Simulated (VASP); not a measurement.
Output of a VASP run:

### OSZICAR
```
       N       E                     dE             d eps       ncg     rms          rms(c)
DAV:   1     0.132942872299E+03    0.13294E+03   -0.96595E+03  2560   0.854E+02
DAV:   2    -0.206200298669E+02   -0.15356E+03   -0.14872E+03  3736   0.188E+02
DAV:   3    -0.307592137411E+02   -0.10139E+02   -0.10088E+02  3072   0.566E+01
DAV:   4    -0.309932876577E+02   -0.23407E+00   -0.23352E+00  3392   0.983E+00
DAV:   5    -0.309990612561E+02   -0.57736E-02   -0.57715E-02  3092   0.149E+00    0.192E+01
DAV:   6    -0.301548048980E+02    0.84426E+00   -0.14417E+00  3036   0.588E+00    0.116E+01
DAV:   7    -0.300559371881E+02    0.98868E-01   -0.11879E+00  2864   0.544E+00    0.305E+00
DAV:   8    -0.300564642245E+02   -0.52704E-03   -0.13867E-01  2952   0.214E+00    0.928E-01
DAV:   9    -0.300567672788E+02   -0.30305E-03   -0.46099E-03  3020   0.426E-01    0.503E-01
DAV:  10    -0.300574579459E+02   -0.69067E-03   -0.20856E-03  3240   0.275E-01    0.915E-02
DAV:  11    -0.300575157402E+02   -0.57794E-04   -0.15428E-04  3092   0.836E-02    0.962E-02
DAV:  12    -0.300575165685E+02   -0.82833E-06   -0.22967E-05  3008   0.261E-02    0.393E-02
DAV:  13    -0.300575561884E+02   -0.39620E-04   -0.53198E-05  2816   0.470E-02    0.409E-02
DAV:  14    -0.300575575290E+02   -0.13405E-05   -0.47680E-06  2988   0.134E-02    0.372E-03
DAV:  15    -0.300575575966E+02   -0.67613E-07   -0.75704E-07  1884   0.565E-03
   1 F= -.30057558E+02 E0= -.30057558E+02  d E =-.995974E-13
```

### OUTCAR
```
------------------------ aborting loop because EDIFF is reached ----------------------------------------
  FORCE on cell =-STRESS in cart. coord.  units (eV):
  Direction    XX          YY          ZZ          XY          YZ          ZX
  --------------------------------------------------------------------------------------
  Total        1.7346669      1.8818813      1.5197270     -0.0000000      0.0000000      0.0000000
  in kB       17.5199024     19.0067475     15.3490386     -0.0000000      0.0000000      0.0000000
  external PRESSURE =      17.2918962 kB  Pullay stress =       0.0000000 kB
  volume of cell :      158.63
      direct lattice vectors                 reciprocal lattice vectors
    -2.886764000  4.931074000  2.786007000     0.000000000  0.101397789  0.179468322
     2.886764000 -4.931074000  2.786007000     0.173204322  0.000000000  0.179468322
     2.886764000  4.931074000 -2.786007000     0.173204322  0.101397789  0.000000000
 POSITION                                       TOTAL-FORCE (eV/Angst)
 -----------------------------------------------------------------------------------
      0.00000      0.00000      4.17901         0.000000      0.000000     -0.000000
      0.00000      0.00000      1.39300         0.000000      0.000000      0.000000
      1.72374      3.79446      2.78601        -0.104952     -0.087782     -0.000000
      1.16302      1.13661      0.00000         0.104952      0.087782      0.000000
      1.72374      6.06769      0.00000        -0.104952      0.087782      0.000000
      1.16302     -1.13661      2.78601         0.104952     -0.087782     -0.000000
 -----------------------------------------------------------------------------------
    total drift:                               -0.000000     -0.000000     -0.000000
  FREE ENERGIE OF THE ION-ELECTRON SYSTEM (eV)
  ---------------------------------------------------
  free  energy   TOTEN  =       -30.0575575966 eV

  energy  without entropy=      -30.0575575966  energy(sigma->0) =      -30.05755760
```
(Selected blocks of OUTCAR.)

POSCAR:
```
SiS2
1
   -2.8867640000     4.9310740000     2.7860070000
    2.8867640000    -4.9310740000     2.7860070000
    2.8867640000     4.9310740000    -2.7860070000
Si S
2 4
Direct
  0.7500000000   0.7500000000   0.0000000000
  0.2500000000   0.2500000000   0.0000000000
  0.8847500000   0.7985600000   0.6833100000
  0.1152500000   0.2014400000   0.3166900000
  0.6152500000   0.2985600000   0.9138100000
  0.3847500000   0.7014400000   0.0861900000
```

Q: Reconstruct the remaining input files.

A: One answer among several that fit: the input of the run itself, revPBE GGA, plane waves, VASP's PBE PAW potentials (set 64).

**INCAR**
```
! general
SYSTEM  =  SiS2
PREC    =  Accurate
ENCUT   =  300
LREAL   =  F
LASPH   =  T   ! aspherical one-centre terms

! electronic loop
EDIFF   =  1E-6   ! SCF stop (eV)
NELM    =  100   ! most electronic steps
ALGO    =  Normal

! smearing
ISMEAR  =  0   ! Gaussian
SIGMA   =  0.01

! functional
GGA     =  RE

! ions
ISIF    =  2   ! forces and stress, cell fixed

! output
LWAVE   =  F
LCHARG  =  F
```

File KPOINTS:
```
K-points
0
Gamma
 7 7 7
```

POTCAR, in this order: Si S (PBE.64 set). Program: vasp_std.

The structure comes from a computed database's SiS2 entry; how it stands against other phases isn't given here. The cell was not relaxed at this level.
